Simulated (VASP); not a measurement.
VASP input:

**INCAR**
```
SYSTEM=MgTe
PREC=Accurate; ENCUT=520; LREAL=.FALSE.
LASPH=.TRUE.
EDIFF=1E-6; NELM=100; ALGO=Normal
LMAXMIX=4
ISMEAR=0; SIGMA=0.05
GGA=ML; LUSE_VDW=.TRUE.; AGGAC=0.0
ZAB_VDW=-1.8867
IBRION=2; NSW=60; ISIF=3
EDIFFG=-0.01
LWAVE=.FALSE.; LCHARG=.FALSE.
```

### POSCAR
```
MgTe
1.0
  0.0000000000   3.2947179500   3.2947179500
  3.2947179500   0.0000000000   3.2947179500
  3.2947179500   3.2947179500   0.0000000000
Mg Te
1 1
Cartesian
  0.0000000000   0.0000000000   0.0000000000
  1.6473589750   1.6473589750   1.6473589750
```

File KPOINTS:
```
Automatic mesh
0
Gamma
6 6 6
0 0 0
```

POTCAR, in this order: Mg Te (PBE.64 set). Program: vasp_std.

Question: Write an equivalent input for Quantum ESPRESSO's pw.x.

Answer: One equivalent input (not run):
```
&CONTROL
  calculation = 'vc-relax'
  pseudo_dir = './pseudo'
  outdir = './out'
  tprnfor = .true.
  tstress = .true.
  nstep = 60
  forc_conv_thr = 0.00039
/
&SYSTEM
  ibrav = 0
  nat = 2
  ntyp = 2
  ecutwfc = 84
  occupations = 'smearing'
  smearing = 'gaussian'
  degauss = 0.003675
  input_dft = 'vdw-df2'
/
&ELECTRONS
  conv_thr = 7.3e-08
  electron_maxstep = 100
/
&IONS
/
&CELL
/
ATOMIC_SPECIES
  Mg 24.305 Mg.upf
  Te 127.600 Te.upf
CELL_PARAMETERS angstrom
     0.0000000    3.2947179    3.2947179
     3.2947179   -0.0000000    3.2947179
     3.2947179    3.2947179   -0.0000000
ATOMIC_POSITIONS crystal
  Mg   0.0000000  0.0000000  0.0000000
  Te   0.2500000  0.2500000  0.2500000
K_POINTS automatic
  6 6 6 0 0 0
```
The two are equivalent in intent, not identical: the potentials are each code's own (VASP's PAW set, PseudoDojo norm-conserving files in pw.x), so ENCUT and ecutwfc are chosen apart and not converted; conv_thr bounds pw.x's estimated SCF error, while EDIFF bounds the energy change between steps; forc_conv_thr acts on force components and is met together with etot_conv_thr.

The compound is MgTe in the zinc blende structure, whereas wurtzite is the usual form. It was relaxed first, which changed the volume by +8 %. The start is the result of an earlier pass.
